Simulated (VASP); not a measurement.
A run of VASP 6.6.1 is set up as follows.

File INCAR:

```
ALGO = Fast
EDIFF = 1E-4
EDIFFG = -0.08
ENCUT = 520
GGA = PE
IBRION = 2
ISIF = 3
ISMEAR = 0
ISPIN = 2
LASPH = T
LCHARG = F
LMAXMIX = 6
LORBIT = 11
LREAL = Auto
LWAVE = F
MAGMOM = 0 0 4 1 0 0 0 0 0 0
NELM = 60
NSW = 24
PREC = Normal
SIGMA = 0.15
```

KPOINTS

```
k-points
0
Gamma
  3 3 3
```

POSCAR

```
NaLaMnMoO6
1.0
    0.0000000000      3.9591618500      3.9591618500
    3.9591618500      0.0000000000      3.9591618500
    3.9591618500      3.9591618500      0.0000000000
Na La Mn Mo O
1 1 1 1 6
Direct
    0.0000000000      0.0000000000      0.0000000000
    0.7500000000      0.7500000000      0.7500000000
    0.2500000000      0.2500000000      0.2500000000
    0.5000000000      0.5000000000      0.5000000000
    0.7313347500      0.2686652500      0.2686652500
    0.2686652500      0.7313347500      0.7313347500
    0.7313347500      0.2686652500      0.7313347500
    0.2686652500      0.7313347500      0.2686652500
    0.7313347500      0.7313347500      0.2686652500
    0.2686652500      0.2686652500      0.7313347500
```

Potentials or basis: VASP PAW PBE potentials, release 64 (Na_pv, La, Mn_pv, Mo_sv, O).

Run with:

```console
$ cat potpaw_PBE.64/Na_pv/POTCAR potpaw_PBE.64/La/POTCAR potpaw_PBE.64/Mn_pv/POTCAR potpaw_PBE.64/Mo_sv/POTCAR potpaw_PBE.64/O/POTCAR > POTCAR
$ mpirun -np 1 vasp_std > vasp.out
```

**Question.** Predict the relaxed cell.

**Answer.** a = 5.677 Å, b = 5.677 Å, c = 5.677 Å, α = 60.00°, β = 60.00°, γ = 60.00°.

**Question.** Predict the net moment.

**Answer.** 5.00 μB per cell.

The path:
| step | energy change (eV) | largest force (eV/Å) | pressure (GPa) | volume (Å³) |
| --- | --- | --- | --- | --- |
| 1 | 0.0000 | 2.8983 | 13.16 | 124.12 |
| 2 | 1.6950 | 3.8318 | -18.41 | 143.35 |
| 3 | -0.5505 | 0.1105 | -1.42 | 129.70 |
| 4 | -0.5535 | 0.0263 | -0.57 | 129.35 |

Caveat: the k mesh is coarse (spacing up to 0.46 Å⁻¹), so the values aren't converged; a cell with one magnetic atom can't hold antiferromagnetic order, which such compounds often take; the relaxation stopped at a loose force limit of 0.08 eV/Å, so its end isn't a converged minimum.

Run time: the PBE cell relaxation behind this (10 atoms in its input) needed 4.2 min of wall time on one MPI rank of Intel Xeon Platinum 8488C (Sapphire Rapids). The host was shared with other jobs, which can slow a run.
